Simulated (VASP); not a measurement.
Output of a VASP run:

**OSZICAR**
```
       N       E                     dE             d eps       ncg     rms          rms(c)
DAV:   1     0.115902741554E+02    0.11590E+02   -0.45577E+03  1888   0.104E+03
DAV:   2    -0.207361193753E+02   -0.32326E+02   -0.30929E+02  2664   0.152E+02
DAV:   3    -0.211310687059E+02   -0.39495E+00   -0.39259E+00  2424   0.193E+01
DAV:   4    -0.211319295470E+02   -0.86084E-03   -0.86085E-03  2912   0.732E-01
DAV:   5    -0.211319298769E+02   -0.32993E-06   -0.33068E-06  2480   0.106E-02    0.623E+00
DAV:   6    -0.193870369852E+02    0.17449E+01   -0.35360E+00  2072   0.119E+01    0.273E+00
DAV:   7    -0.191136914625E+02    0.27335E+00   -0.13197E+00  2416   0.722E+00    0.831E-01
DAV:   8    -0.191090733940E+02    0.46181E-02   -0.35916E-02  1984   0.177E+00    0.275E-01
DAV:   9    -0.191075800199E+02    0.14934E-02   -0.86238E-03  2208   0.582E-01    0.571E-02
DAV:  10    -0.191075521393E+02    0.27881E-04   -0.20784E-04  2344   0.129E-01    0.326E-02
DAV:  11    -0.191075519289E+02    0.21036E-06   -0.39525E-06  2600   0.194E-02
   1 F= -.15002712E+02 E0= -.15002753E+02  d E =-.150027E+02
```

**OUTCAR**
```
------------------------ aborting loop because EDIFF is reached ----------------------------------------
  FORCE on cell =-STRESS in cart. coord.  units (eV):
  Direction    XX          YY          ZZ          XY          YZ          ZX
  --------------------------------------------------------------------------------------
  Total        4.1219466      4.1219445      4.1142436      0.0000000      0.0000000      0.0000000
  in kB      301.2502615    301.2501136    300.6872919      0.0000000      0.0000000      0.0000000
  external PRESSURE =       1.0625557 kB  Pullay stress =     300.0000000 kB
  volume of cell :       21.92
      direct lattice vectors                 reciprocal lattice vectors
     1.437692404 -2.490155678  0.000000000     0.347779538 -0.200790659  0.000000000
     1.437692404  2.490155678  0.000000000     0.347779538  0.200790659  0.000000000
     0.000000000  0.000000000  3.061702821     0.000000000  0.000000000  0.326615631
 POSITION                                       TOTAL-FORCE (eV/Angst)
 -----------------------------------------------------------------------------------
      0.00000      0.00000      0.00000         0.000000      0.000000      0.000000
      1.43769      0.83005      1.53085         0.000000     -0.000000      0.000000
      1.43769     -0.83005      1.53085        -0.000000      0.000000      0.000000
 -----------------------------------------------------------------------------------
    total drift:                                0.000000     -0.000000      0.000000
  FREE ENERGIE OF THE ION-ELECTRON SYSTEM (eV)
  ---------------------------------------------------
  free  energy   TOTEN  =       -19.1075519289 eV

  energy  without entropy=      -19.1076736772  energy(sigma->0) =      -19.10759251
  enthalpy is  TOTEN    =       -15.0027124402 eV   P V=        4.1048394888

 reached required accuracy - stopping structural energy minimisation
```
(Selected blocks of OUTCAR.)

### POSCAR
```
AlB2
1
    1.4376924042    -2.4901556785     0.0000000000
    1.4376924042     2.4901556785    -0.0000000000
   -0.0000000000     0.0000000000     3.0617028214
Al B
1 2
Direct
  0.0000000000   0.0000000000   0.0000000000
  0.3333330000   0.6666670000   0.5000000000
  0.6666670000   0.3333330000   0.5000000000
```

Reconstruct the remaining input files.

Several could match; the one computed here: the input of the run itself, LDA (Ceperley-Alder, Perdew-Zunger), plane waves, VASP's LDA PAW potentials (set 64).

INCAR:
```
# general
SYSTEM  = AlB2
PREC    = Accurate
ENCUT   = 620   # plane-wave cut-off (eV)
LREAL   = .False.
LASPH   = .True.   # aspherical one-centre terms

# electronic loop
EDIFF   = 1E-6   # SCF stop (eV)
NELM    = 100
ALGO    = Normal   # blocked Davidson

# smearing
ISMEAR  = 1
SIGMA   = 0.1   # width (eV)

# ions
IBRION  = 2
NSW     = 40   # most ionic steps
ISIF    = 3   # ions, shape and volume
EDIFFG  = -0.02   # ionic stop
PSTRESS = 300   # kbar

# output
LWAVE   = .False.
LCHARG  = .False.
```

KPOINTS:
```
Automatic mesh
0
Gamma
12 12 10
0 0 0
```

POTCAR, in this order: Al B (LDA.64 set). Program: vasp_std.

The compound is AlB2 in the AlB2 type structure. It was relaxed first under an external pressure of 30 GPa. The electron count is odd and the run is not spin-polarised, which forces a metal.
